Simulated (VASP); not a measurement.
A run of VASP 6.6.1 is set up as follows.

Contents of INCAR:

```
SYSTEM = YBe
PREC = Accurate ; ENCUT = 520
EDIFF = 1E-6 ; ISMEAR = 0
SIGMA = 0.0636 ; LREAL = .FALSE.
LASPH = .TRUE. ; NELM = 60
ALGO = Normal ; ISIF = 2
LWAVE = .FALSE. ; LCHARG = .TRUE.
GGA = PE ; LELF = .TRUE.
LVHAR = .TRUE. ; NBANDS = 14
```

KPOINTS

```
Automatic mesh
0
G
  11 11 11
  0 0 0
```

Contents of POSCAR:

```
YBe
1.0
    0.0000000000      2.5709130000      2.5709130000
    2.5709130000      0.0000000000      2.5709130000
    2.5709130000      2.5709130000      0.0000000000
Be Y
1 1
Direct
    0.5000000000      0.5000000000      0.5000000000
    0.0000000000      0.0000000000      0.0000000000
```

Potentials or basis: VASP PAW PBE potentials, release 64 (Be, Y_sv).

Launch:

```bash
$ cat potpaw_PBE.64/Be/POTCAR potpaw_PBE.64/Y_sv/POTCAR > POTCAR
$ mpirun -np 1 vasp_std > vasp.out
```

(1) Predict the pressure.

(2) Estimate the band gap on the k mesh.

Results:

(1) 29.2 GPa.

(2) none (metal or under the smearing width).

Caveat: the pressure on the cell as given is tens of GPa.

The PBE single point behind this (2 atoms in its input) took 32 s of wall time on one MPI rank of Intel Xeon Platinum 8488C (Sapphire Rapids). The host was shared, so the time is rough.
